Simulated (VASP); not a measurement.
Method: optB86b-vdW, VASP's PBE PAW potentials (set 64) (plane waves; VASP).

VASP input:

KPOINTS:
```
Automatic mesh
0
Gamma
8 8 5
0 0 0
```

### POSCAR
```
MnSb
1.0
  1.9907004547  -3.4479944037   0.0000000000
  1.9907004547   3.4479944037   0.0000000000
  0.0000000000   0.0000000000   5.5310968142
Mn Sb
2 2
Cart
  0.0000000000   0.0000000000   2.7655484071
  0.0000000000   0.0000000000   0.0000000000
  1.9907004547   1.1493337666   1.3827742035
  1.9907004547  -1.1493337666   4.1483226107
```

### INCAR
```
! general
SYSTEM  =MnSb
PREC    =Accurate
ENCUT   =520
LREAL   =.FALSE.
LASPH   =.TRUE.

! electronic loop
EDIFF   =1E-6
NELM    =100
ALGO    =Normal
LMAXMIX =4

! smearing
ISMEAR  =1
SIGMA   =0.1

! functional
GGA     =MK
LUSE_VDW=.TRUE.
AGGAC   =0.0
PARAM1  =0.1234
PARAM2  =1.0

! spin
ISPIN   =2
MAGMOM  =3.6 3.6 0.0 0.0

! ions
IBRION  =2
NSW     =60
ISIF    =3
EDIFFG  =-0.02

! output
LWAVE   =.FALSE.
LCHARG  =.FALSE.
LORBIT  =10
```

POTCAR, in this order: Mn_pv Sb (PBE.64 set). Program: vasp_std.

The run wrote:

**OSZICAR**
```
       N       E                     dE             d eps       ncg     rms          rms(c)
DAV:   1     0.331019050664E+03    0.33102E+03   -0.19041E+04  3464   0.141E+03
DAV:   2    -0.536528232065E+00   -0.33156E+03   -0.32002E+03  3248   0.390E+02
DAV:   3    -0.175233770622E+02   -0.16987E+02   -0.16461E+02  3672   0.971E+01
DAV:   4    -0.178804468932E+02   -0.35707E+00   -0.35561E+00  3408   0.138E+01
DAV:   5    -0.178878081311E+02   -0.73612E-02   -0.73604E-02  3578   0.229E+00    0.158E+01
DAV:   6    -0.188882325812E+02   -0.10004E+01   -0.25685E+01  3382   0.525E+01    0.174E+01
DAV:   7    -0.162816291154E+02    0.26066E+01   -0.11092E+01  3278   0.369E+01    0.539E+00
DAV:   8    -0.163045288468E+02   -0.22900E-01   -0.57213E-01  3268   0.435E+00    0.228E+00
DAV:   9    -0.162876020972E+02    0.16927E-01   -0.10788E-01  3334   0.289E+00    0.817E-01
DAV:  10    -0.162888107002E+02   -0.12086E-02   -0.77538E-03  3396   0.721E-01    0.438E-01
DAV:  11    -0.162891461373E+02   -0.33544E-03   -0.73523E-04  3406   0.195E-01    0.197E-01
DAV:  12    -0.162891685745E+02   -0.22437E-04   -0.20409E-04  3630   0.124E-01    0.931E-02
DAV:  13    -0.162891652931E+02    0.32814E-05   -0.59777E-05  3418   0.569E-02    0.402E-02
DAV:  14    -0.162891729747E+02   -0.76816E-05   -0.11021E-05  3276   0.242E-02    0.105E-02
DAV:  15    -0.162891721369E+02    0.83776E-06   -0.10599E-06  1960   0.859E-03
   1 F= -.16289172E+02 E0= -.16289560E+02  d E =-.162892E+02  mag=     5.6225
       N       E                     dE             d eps       ncg     rms          rms(c)
DAV:   1    -0.166847966705E+02   -0.39562E+00   -0.43083E+00  3228   0.243E+01    0.615E+00
DAV:   2    -0.169015170251E+02   -0.21672E+00   -0.55263E+00  3360   0.256E+01    0.794E+00
DAV:   3    -0.163011701581E+02    0.60035E+00   -0.14632E+00  3310   0.133E+01    0.887E-01
DAV:   4    -0.162988943754E+02    0.22758E-02   -0.68592E-02  3210   0.144E+00    0.638E-01
DAV:   5    -0.162945782144E+02    0.43162E-02   -0.15327E-02  3436   0.102E+00    0.182E-01
DAV:   6    -0.162947374765E+02   -0.15926E-03   -0.48747E-04  3244   0.180E-01    0.104E-01
DAV:   7    -0.162947608534E+02   -0.23377E-04   -0.65585E-05  3452   0.573E-02    0.513E-02
DAV:   8    -0.162947643050E+02   -0.34517E-05   -0.22159E-05  3412   0.349E-02    0.178E-02
DAV:   9    -0.162947662049E+02   -0.18999E-05   -0.66137E-06  3234   0.178E-02    0.112E-02
DAV:  10    -0.162947676387E+02   -0.14338E-05   -0.17895E-06  2164   0.108E-02    0.312E-03
DAV:  11    -0.162947681705E+02   -0.53178E-06   -0.23040E-07  1630   0.271E-03
   2 F= -.16294768E+02 E0= -.16294522E+02  d E =-.559603E-02  mag=     5.7929
       N       E                     dE             d eps       ncg     rms          rms(c)
DAV:   1    -0.163006102217E+02   -0.58426E-02   -0.63257E-02  3248   0.292E+00    0.749E-01
DAV:   2    -0.163036214268E+02   -0.30112E-02   -0.72403E-02  3316   0.301E+00    0.968E-01
DAV:   3    -0.162949903343E+02    0.86311E-02   -0.21950E-02  3306   0.171E+00    0.108E-01
DAV:   4    -0.162949461581E+02    0.44176E-04   -0.95458E-04  3204   0.147E-01    0.764E-02
DAV:   5    -0.162948780170E+02    0.68141E-04   -0.23115E-04  3440   0.137E-01    0.212E-02
DAV:   6    -0.162948804974E+02   -0.24804E-05   -0.61952E-06  3204   0.207E-02    0.128E-02
DAV:   7    -0.162948800330E+02    0.46432E-06   -0.12353E-06  1842   0.890E-03
   3 F= -.16294880E+02 E0= -.16294721E+02  d E =-.570790E-02  mag=     5.7682
       N       E                     dE             d eps       ncg     rms          rms(c)
DAV:   1    -0.162985412677E+02   -0.36608E-02   -0.90385E-02  3218   0.227E+00    0.425E-01
DAV:   2    -0.162962384733E+02    0.23028E-02   -0.48454E-03  3354   0.753E-01    0.235E-01
DAV:   3    -0.162958693031E+02    0.36917E-03   -0.24586E-03  3490   0.507E-01    0.210E-01
DAV:   4    -0.162955305048E+02    0.33880E-03   -0.91105E-04  3256   0.331E-01    0.497E-02
DAV:   5    -0.162955315410E+02   -0.10362E-05   -0.46147E-05  3288   0.485E-02    0.252E-02
DAV:   6    -0.162955301229E+02    0.14181E-05   -0.68432E-06  3094   0.250E-02    0.970E-03
DAV:   7    -0.162955312554E+02   -0.11325E-05   -0.95596E-07  1736   0.952E-03    0.382E-03
DAV:   8    -0.162955315022E+02   -0.24688E-06   -0.22414E-07  1578   0.436E-03
   4 F= -.16295532E+02 E0= -.16295437E+02  d E =-.651469E-03  mag=     5.7590
       N       E                     dE             d eps       ncg     rms          rms(c)
DAV:   1    -0.163034464121E+02   -0.79152E-02   -0.22778E-01  3216   0.360E+00    0.671E-01
DAV:   2    -0.162977332389E+02    0.57132E-02   -0.12285E-02  3358   0.120E+00    0.375E-01
DAV:   3    -0.162967806101E+02    0.95263E-03   -0.62665E-03  3484   0.810E-01    0.333E-01
DAV:   4    -0.162959079272E+02    0.87268E-03   -0.23168E-03  3264   0.524E-01    0.788E-02
DAV:   5    -0.162959129470E+02   -0.50198E-05   -0.11864E-04  3260   0.783E-02    0.394E-02
DAV:   6    -0.162959089807E+02    0.39663E-05   -0.16758E-05  3362   0.392E-02    0.156E-02
DAV:   7    -0.162959106668E+02   -0.16860E-05   -0.23864E-06  2572   0.140E-02    0.592E-03
DAV:   8    -0.162959111252E+02   -0.45849E-06   -0.30963E-07  1578   0.510E-03
   5 F= -.16295911E+02 E0= -.16295931E+02  d E =-.103109E-02  mag=     5.7477
```

File OUTCAR:
```
------------------------ aborting loop because EDIFF is reached ----------------------------------------
  FORCE on cell =-STRESS in cart. coord.  units (eV):
  Direction    XX          YY          ZZ          XY          YZ          ZX
  --------------------------------------------------------------------------------------
  Total       -0.0192041     -0.0192041     -0.0051376      0.0000000      0.0000000      0.0000000
  in kB       -0.3985870     -0.3985870     -0.1066318      0.0000000      0.0000000      0.0000000
  external PRESSURE =      -0.3012686 kB  Pullay stress =       0.0000000 kB
  volume of cell :       77.19
      direct lattice vectors                 reciprocal lattice vectors
     2.011595239 -3.484185234  0.000000000     0.248558950 -0.143505573  0.000000000
     2.011595239  3.484185234  0.000000000     0.248558950  0.143505573 -0.000000000
    -0.000000000  0.000000000  5.506921411     0.000000000  0.000000000  0.181589662
 POSITION                                       TOTAL-FORCE (eV/Angst)
 -----------------------------------------------------------------------------------
     -0.00000      0.00000      2.75346        -0.000000      0.000000     -0.000000
      0.00000     -0.00000      0.00000        -0.000000      0.000000     -0.000000
      2.01160      1.16140      1.37673        -0.000000     -0.000000     -0.000000
      2.01160     -1.16140      4.13019         0.000000     -0.000000      0.000000
 -----------------------------------------------------------------------------------
    total drift:                               -0.000000      0.000000      0.000000
  FREE ENERGIE OF THE ION-ELECTRON SYSTEM (eV)
  ---------------------------------------------------
  free  energy   TOTEN  =       -16.2959111252 eV

  energy  without entropy=      -16.2959703945  energy(sigma->0) =      -16.29593088

 total charge

# of ion       s       p       d       tot
------------------------------------------
    1        0.294   6.251   5.139  11.683
    2        0.294   6.251   5.139  11.683
    3        1.128   1.310   0.058   2.496
    4        1.128   1.310   0.058   2.496
--------------------------------------------------
tot          2.843  15.121  10.393  28.358

 magnetization (x)

# of ion       s       p       d       tot
------------------------------------------
    1        0.027   0.025   2.859   2.911
    2        0.027   0.025   2.859   2.911
    3       -0.004  -0.117   0.006  -0.114
    4       -0.004  -0.117   0.006  -0.114
--------------------------------------------------
tot          0.046  -0.183   5.730   5.593

 reached required accuracy - stopping structural energy minimisation
```
(Selected blocks of OUTCAR.)

CONTCAR:
```
MnSb
   1.00000000000000
     2.0115952391874554   -3.4841852343666062    0.0000000000000000
     2.0115952391874554    3.4841852343666062    0.0000000000000000
    -0.0000000000000000    0.0000000000000000    5.5069214114333249
  Mn              Sb
     2     2
Direct
     0.0000000000000000    0.0000000000000000    0.5000000000000000
     0.0000000000000000    0.0000000000000000    0.0000000000000000
     0.3333330000000032    0.6666669999999968    0.2500000000000000
     0.6666669999999968    0.3333330000000032    0.7500000000000000
```

The moments were started parallel, and other spin orders were not tried in this run.

The compound is MnSb in the NiAs type structure. This run relaxes it. Symmetry was kept, so distortions that lower it aren't found. The start is the result of an earlier pass.
